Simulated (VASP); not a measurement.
Given:

```xyz
2
Lattice="0.0000 3.3593 3.3593 3.3593 0.0000 3.3593 3.3593 3.3593 0.0000" Properties=species:S:1:pos:R:3 pbc="T T T"
Mg     0.0000     0.0000     0.0000
Te     1.6797     1.6797     1.6797
```

Level of theory: vdW-DF2, VASP's PBE PAW potentials (set 64) (plane waves; VASP 6.6.1). Numerical set-up: 520 eV cut-off, 7×7×7 Γ-centred mesh, Gaussian smearing of 0.050 eV, potentials Mg Te.

Unless said otherwise, spin-orbit coupling is left out, though it shifts the bands of the heavy elements here.

Predict the energy per atom (σ→0), pressure, band gap (on the k-mesh) with the smallest direct gap where there is one.

| Property | Value |
|---|---|
| band gap (on the k-mesh) | 1.83 eV |
| smallest direct gap (on the k-mesh) | 1.83 eV |
| energy per atom (σ→0) | -1.362 eV/atom |
| pressure | -1.64 GPa |

Total energies compare only between runs with the same potentials, cut-off and functional.

The compound is MgTe in the zinc blende structure, whereas wurtzite is the usual form. This cell is one point of a volume scan, at 1.06 of the reference volume.
